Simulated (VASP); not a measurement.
A convergence study with VASP on Ti₃Al (space group no. 194 when undisturbed): a few settings are varied, all else stays as given below, so the limit is that of these other settings. One atom is moved off its site, so that forces are finite.

```
AlTi3
1.0
    5.77644     0.00000     0.00000
   -2.88822     5.00254     0.00000
    0.00000     0.00000     4.65370
Ti Al
6 2
Direct
  0.82990   0.65980   0.25000
  0.17010   0.34020   0.75000
  0.17010   0.82990   0.75000
  0.82990   0.17010   0.25000
  0.34020   0.17010   0.25000
  0.65980   0.82990   0.75000
  0.33333   0.66667   0.26074
  0.66667   0.33333   0.75000
```

Calculation: LDA (Ceperley-Alder, Perdew-Zunger), VASP's LDA PAW potentials (set 64) (plane waves; VASP 6.6.1). The last row used: 300 eV cut-off, 7×7×7 Γ-centred mesh, Fermi-Dirac smearing of 0.10 eV, potentials Ti_sv Al.

| setting | E (eV/atom) | pressure (GPa) | largest force (eV/Å) | irreducible k-points |
|---|---|---|---|---|
| EDIFF = 1E-01 | -7.7072 | -15.07 | 0.345 | 44 |
| EDIFF = 1E-02 | -7.7067 | -8.76 | 0.342 | 44 |
| EDIFF = 1E-03 | -7.7068 | -8.67 | 0.342 | 44 |
| EDIFF = 1E-04 | -7.7068 | -8.49 | 0.341 | 44 |
| EDIFF = 1E-05 | -7.7068 | … | 0.341 | 44 |
| EDIFF = 1E-06 | -7.7068 | … | 0.341 | 44 |
| EDIFF = 1E-07 | -7.7068 | -8.28 | 0.341 | 44 |
| EDIFF = 1E-08 | -7.7068 | -8.28 | 0.341 | 44 |
| EDIFF = 1E-10 | -7.7068 | -8.28 | 0.341 | 44 |

Problem. Complete the blanks.

Solution. 
- EDIFF = 1E-05, pressure (GPa): -8.29
- EDIFF = 1E-06, pressure (GPa): -8.30

Left out are rungs that failed or repeat a setting and relaxations that didn't move; long series are thinned to 24 rows.

The structure comes from a computed database's Ti3Al entry (space group no. 194); how it stands against other phases isn't given here. The cell was not relaxed at this level, it is distorted from the ideal structure.
